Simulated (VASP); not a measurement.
# TlRhO2 (alpha-NaFeO2 type (invented)) (R-3m) in VASP: notebook, part 2 of 2

VASP 6.6.1. The steps go on from the part before.

## 3. Relaxation of cell and atoms, PBEsol

This run uses another cell than the first one, of 15.35 Å³/atom, 1.132 times its volume.

Contents of INCAR:

```
  ALGO = Normal
  EDIFF = 1E-7
  EDIFFG = -0.05
  ENCUT = 600
  GGA = PS
  IBRION = 2
  ISIF = 3
  ISMEAR = 0
  LASPH = T
  LCHARG = F
  LREAL = F
  LWAVE = F
  NELM = 100
  NSW = 100
  PREC = Accurate
  SIGMA = 0.1
```

Contents of KPOINTS:

```
k-points
0
Gamma
  6 6 6
```

Contents of POSCAR:

```
TlRhO2
1.0
    1.7571600000      1.0144970000      5.7388620000
   -1.7571600000      1.0144970000      5.7388620000
    0.0000000000     -2.0289940000      5.7388620000
Tl Rh O
1 1 2
Direct
    1.0000000000      0.0000000000      0.0000000000
    0.5000000000      0.5000000000      0.5000000000
    0.2500000000      0.2500000000      0.2500000000
    0.7500000000      0.7500000000      0.7500000000
```

Potentials or basis: VASP PAW PBE potentials, release 64 (Tl_d, Rh_pv, O).

Launch:

```console
$ cat potpaw_PBE.64/Tl_d/POTCAR potpaw_PBE.64/Rh_pv/POTCAR potpaw_PBE.64/O/POTCAR > POTCAR
$ mpirun -np 1 vasp_std > vasp.out
```

OUTCAR:

```text
EDIFF = 1E-7
   EDIFFG = -0.05
   ENCUT = 600
   GGA = PS
   IBRION = 2
   ISIF = 3
   ISMEAR = 0
   LASPH = T
   LREAL = F
   NELM = 100
   NSW = 100
   PREC = Accurate

 ion  position               nearest neighbor table
   1  0.000  0.000  0.000-   4 2.48   4 2.48   3 2.48   3 2.48   4 2.49   3 2.49   2 3.51   2 3.51
                             2 3.51   2 3.51   2 3.51   2 3.51
   2  0.500  0.500  0.500-   3 2.48   3 2.48   4 2.48   4 2.48   3 2.49   4 2.49   1 3.51   1 3.51
                             1 3.51   1 3.51   1 3.51   1 3.51
   3  0.250  0.250  0.250-   1 2.48   1 2.48   2 2.48   2 2.48   1 2.49   2 2.49
   4  0.750  0.750  0.750-   2 2.48   2 2.48   1 2.48   1 2.48   2 2.49   1 2.49

  LATTYP: Found a trigonal (rhomboedric) cell.
 ALAT       =     6.0869822148
 COS(alpha) =     0.8333333644

  Lattice vectors:

 A1 = (   1.7571600000,   1.0144970000,   5.7388620000)
 A2 = (  -1.7571600000,   1.0144970000,   5.7388620000)
 A3 = (   0.0000000000,  -2.0289940000,   5.7388620000)

Analysis of symmetry for initial positions (statically):
=====================================================================
 Subroutine PRICEL returns:
 Original cell was already a primitive cell.

 Routine SETGRP: Setting up the symmetry group for a
 trigonal (rhombohedral) supercell.

 Subroutine GETGRP returns: Found 12 space group operations
 (whereof 12 operations were pure point group operations)
 out of a pool of 12 trial point group operations.

The static configuration has the point symmetry D_3d.

Analysis of symmetry for dynamics (positions and initial velocities):
=====================================================================
 Subroutine PRICEL returns:
 Original cell was already a primitive cell.

 Routine SETGRP: Setting up the symmetry group for a
 trigonal (rhombohedral) supercell.

 Subroutine GETGRP returns: Found 12 space group operations
 (whereof 12 operations were pure point group operations)
 out of a pool of 12 trial point group operations.

The dynamic configuration has the point symmetry D_3d.

 Subroutine INISYM returns: Found 12 space group operations
 (whereof 12 operations are pure point group operations),
 and found     1 'primitive' translations

----------------------------------------------------------------------------------------

                                     Primitive cell

  volume of cell :      61.3817

  direct lattice vectors                    reciprocal lattice vectors
     1.757160000  1.014497000  5.738862000     0.284550069  0.164285027  0.058083525
    -1.757160000  1.014497000  5.738862000    -0.284550069  0.164285027  0.058083525
     0.000000000 -2.028994000  5.738862000     0.000000000 -0.328570053  0.058083525

  length of vectors
     6.086982215  6.086982215  6.086982315     0.333664514  0.333664514  0.333664466

  position of ions in fractional coordinates (direct lattice)
     0.000000000  0.000000000  0.000000000
     0.500000000  0.500000000  0.500000000
     0.250000000  0.250000000  0.250000000
     0.750000000  0.750000000  0.750000000

  ion indices of the primitive-cell ions
   primitive index   ion index
                 1           1
                 2           2
                 3           3
                 4           4

----------------------------------------------------------------------------------------

 KPOINTS: k-points

Automatic generation of k-mesh.
 Grid dimensions read from file:
 generate k-points for:    6    6    6

[... 55 lines left out ...]
   ISTART =      0    job   : 0-new  1-cont  2-samecut
   ICHARG =      2    charge: 1-file 2-atom 10-const
   ISPIN  =      1    spin polarized calculation?
   LNONCOLLINEAR =      F non collinear calculations
   LSORBIT =      F    spin-orbit coupling
   LASPH  =      T    aspherical Exc in radial PAW
   ENCUT  =  600.0 eV  44.10 Ry    6.64 a.u.  12.16 12.16 12.16*2*pi/ulx,y,z
   NELM   =    100;   NELMIN=  2; NELMDL= -5     # of ELM steps
   EDIFF  = 0.1E-06   stopping-criterion for ELM
   LREAL  =      F    real-space projection
   EDIFFG = -.5E-01   stopping-criterion for IOM
   NSW    =    100    number of steps for IOM
   IBRION =      2    ionic relax: 0-MD 1-quasi-New 2-CG
   NFREE  =      1    steps in history (QN), initial steepest desc. (CG)
   ISIF   =      3    stress and relaxation
   ISYM   =      2    0-nonsym 1-usesym 2-fastsym
   POTIM  = 0.5000    time-step for ionic-motion
   TEBEG  =    0.0;   TEEND  =   0.0 temperature during run
   PSTRESS=    0.0 pullay stress
   NELECT =      40.0000    total number of electrons
   NUPDOWN=      -1.0000    fix difference up-down
   EMIN   =  10.00;   EMAX   =-10.00  energy-range for DOS
   EFERMI =   0.00;   METHOD = LEGACY
   ISMEAR =     0;   SIGMA  =   0.10  broadening in eV -4-tet -1-fermi 0-gaus
   EFERMI_NEDOS =   21; number of points for ismear=-14 and -15
   IALGO  =     38    algorithm
   IMIX   =      4    mixing-type and parameters
     AMIX     =   0.40;   BMIX     =  1.00
     AMIX_MAG =   1.60;   BMIX_MAG =  1.00
  volume/ion in A,a.u.               =      15.35       103.56
  Fermi-wavevector in a.u.,A,eV,Ry     =   1.419325  2.682135 27.408704  2.014483
  Thomas-Fermi vector in A             =   2.540357
   LORBIT       =      0    0 simple, 1 ext, 2 COOP (PROOUT), +10 PAW based schemes
   GGA     = PS    functional components
   LHFCALC =     F    Hartree Fock is set to
   AEXX    =    0.0000 exact exchange contribution
   IVDW    =     0    specifies the selected vdW correction
   LEPSILON=     F    determine dielectric tensor
   LRPA    =     F    only Hartree local field effects (RPA)
 conjugate gradient relaxation of ions
 non-spin polarized calculation
 Gauss-broadening in eV      SIGMA  =   0.10
  energy-cutoff  :      600.00
  volume of cell :       61.38
 maximum number of plane-waves:      2064
 NGX is ok and might be reduce to    50
   NGX = 25   NGY = 25   NGZ = 25

--------------------------------------- Ionic step        1  -------------------------------------------

 number of electron      40.0000002 magnetization

 Free energy of the ion-electron system (eV)
  ---------------------------------------------------
  ext. energy  EPLUGINS =         0.00000000
  ---------------------------------------------------
  free energy    TOTEN  =       -20.79907196 eV

  energy without entropy =      -20.78272137  energy(sigma->0) =      -20.79089667

------------------------ aborting loop because EDIFF is reached ----------------------------------------

  FORCE on cell =-STRESS in cart. coord.  units (eV):
  Direction    XX          YY          ZZ          XY          YZ          ZX
  --------------------------------------------------------------------------------------
  -------------------------------------------------------------------------------------
  Total       -6.4627150     -6.4627175     -7.1404758      0.0000000      0.0000000      0.0000000
  in kB     -168.6888883   -168.6889552   -186.3797076      0.0000000      0.0000000      0.0000000
  external PRESSURE =    -174.5858503 kB  Pullay stress =       0.0000000 kB
[... 95 lines left out ...]
  FREE ENERGIE OF THE ION-ELECTRON SYSTEM (eV)
  ---------------------------------------------------
  free  energy   TOTEN  =       -21.7911609864 eV

  energy  without entropy=      -21.7791759841  energy(sigma->0) =      -21.78516849

 E-fermi :  11.3851     XC(G=0): -13.5314

 val. band max:       11.3411311530   @ k =   0.3333   0.3333   0.0000
 cond. band min:      11.4687880714   @ k =   0.0000   0.0000   0.0000
 fundamental gap:      0.1276569184
 Fermi energy:        11.3850895146

 k-point     1 :       0.0000    0.0000    0.0000
  band No.  band energies     occupation
      1     -36.7104      2.00000
      2     -36.7104      2.00000
      3     -35.7070      2.00000
      4     -11.6677      2.00000
      5      -6.5391      2.00000
      6      -0.8082      2.00000
[... 637 lines left out ...]
     23      14.3439      0.00000
     24      16.6052      0.00000

 [... further k-points ...]

[... ionic steps 4 to 17 ...]

--------------------------------------- Ionic step       18  -------------------------------------------

 number of electron      40.0000001 magnetization

------------------------ aborting loop because EDIFF is reached ----------------------------------------
[... 71 lines left out ...]
--------------------------------------- Ionic step       20  -------------------------------------------

 number of electron      40.0000000 magnetization

 Free energy of the ion-electron system (eV)
  ---------------------------------------------------
  ext. energy  EPLUGINS =         0.00000000
  ---------------------------------------------------
  free energy    TOTEN  =       -23.94172958 eV

  energy without entropy =      -23.93236788  energy(sigma->0) =      -23.93704873

 E-fermi :   7.6782     XC(G=0): -12.0181

 val. band max:        7.6701549816   @ k =   0.3333   0.3333   0.1667
 cond. band min:       7.6826631836   @ k =   0.1667   0.0000   0.0000
 fundamental gap:      0.0125082020
 Fermi energy:         7.6781806728

 k-point     1 :       0.0000    0.0000    0.0000
  band No.  band energies     occupation
      1     -39.1104      2.00000
      2     -39.1104      2.00000
      3     -38.9254      2.00000
      4     -12.0437      2.00000
      5     -10.3574      2.00000
      6      -4.5601      2.00000
[... 670 lines left out ...]
  FREE ENERGIE OF THE ION-ELECTRON SYSTEM (eV)
  ---------------------------------------------------
  free  energy   TOTEN  =       -23.9417295787 eV

  energy  without entropy=      -23.9323678782  energy(sigma->0) =      -23.93704873

 reached required accuracy - stopping structural energy minimisation
```

OSZICAR:

```text
N       E                     dE             d eps       ncg     rms          rms(c)
DAV:   1     0.358839539153E+03    0.35884E+03   -0.25619E+04  1536   0.187E+03
[... 239 lines left out ...]
DAV:   1    -0.239441217559E+02   -0.27525E-02   -0.82481E-02  1536   0.233E+00    0.292E-01
DAV:   2    -0.239422265751E+02    0.18952E-02   -0.90202E-03  1584   0.844E-01    0.149E-01
DAV:   3    -0.239418641253E+02    0.36245E-03   -0.16520E-03  1672   0.357E-01    0.774E-02
DAV:   4    -0.239417401214E+02    0.12400E-03   -0.35025E-04  1696   0.175E-01    0.346E-02
DAV:   5    -0.239417300068E+02    0.10115E-04   -0.50643E-05  1744   0.511E-02    0.159E-02
DAV:   6    -0.239417294845E+02    0.52238E-06   -0.92387E-06  1760   0.211E-02    0.570E-03
DAV:   7    -0.239417295029E+02   -0.18409E-07   -0.12089E-06  1744   0.816E-03    0.176E-03
DAV:   8    -0.239417295787E+02   -0.75863E-07   -0.88445E-08   952   0.236E-03
  20 F= -.23941730E+02 E0= -.23937049E+02  d E =-.360307E-03
```

It took 23 min on 1 thread of AMD EPYC 9R45 (Zen 5), shared host; peak memory 0.41 GiB.

Results:

```
Free energy                            : -23.9417 eV
Relaxed volume                         : 13.57 Å³/atom
Relaxed cell                           : a = 6.541 Å, b = 6.541 Å, c = 6.541 Å, α = 27.94°, β = 27.94°, γ = 27.94°
Space group after relaxing (to 0.05 Å) : R-3m (No. 166)
Energy gained by relaxing              : 785.7 meV/atom
Ionic steps                            : 20
Pressure after relaxing                : -0.1 GPa
Largest force after relaxing           : 0.005 eV/Å
Band gap on the k mesh                 : zero (band 20 reaches 7.74 eV, above the bottom of band 21 at 6.96 eV)
```

Forces in eV/Å, atoms in the order of the input:
```
Tl   0.000  0.000  0.000
Rh   0.000  0.000  0.000
O    0.000  0.000 -0.005
O    0.000  0.000  0.005
```

The path:
```
step  energy change (eV)  largest force (eV/Å)  pressure (GPa)  volume (Å³)
   1              0.0000                1.9709          -17.46        61.38
   2             -0.9585                3.0438           14.10        47.69
   3             -0.9921                2.9094            7.14        49.33
   4             -1.9247                2.5944           13.64        47.53
   5              0.1219                4.4077           74.24        42.34
   6             -2.2235                1.4645           21.58        46.17
   7             -2.8117                0.3419            2.33        51.08
   8             -2.8427                0.0563           -1.91        52.78
   9             -2.9174                0.1811           -0.24        52.68
  10             -2.9901                0.5586            3.80        52.40
  11             -2.7942                2.0808           17.30        51.46
  12             -2.9997                0.7665            5.72        52.26
  13             -3.0618                0.6747            3.35        53.23
  14             -3.1162                0.4404           -0.94        55.33
  15             -3.1250                0.3701           -0.69        55.11
  16             -3.1404                0.1546            0.11        54.45
  17             -3.1416                0.0671            0.46        54.18
  18             -3.1422                0.0213           -0.42        54.38
  19             -3.1423                0.0026           -0.24        54.34
  20             -3.1427                0.0045           -0.13        54.26
```

Final structure:
```
Tl Rh O
1.0
     1.57921    0.91175    6.28132
    -1.57921    0.91175    6.28132
     0.00000   -1.82351    6.28132
Tl Rh O
1 1 2
Direct
  0.00000 0.00000 0.00000
  0.50000 0.50000 0.50000
  0.21603 0.21603 0.21603
  0.78397 0.78397 0.78397
```

Caveat: the PAW data sets were made with another functional, which shifts forces and pressure a little; spin-orbit coupling is left out, which moves the levels of the heavy elements; the relaxation stopped at a loose force limit of 0.05 eV/Å, so its end isn't a converged minimum.
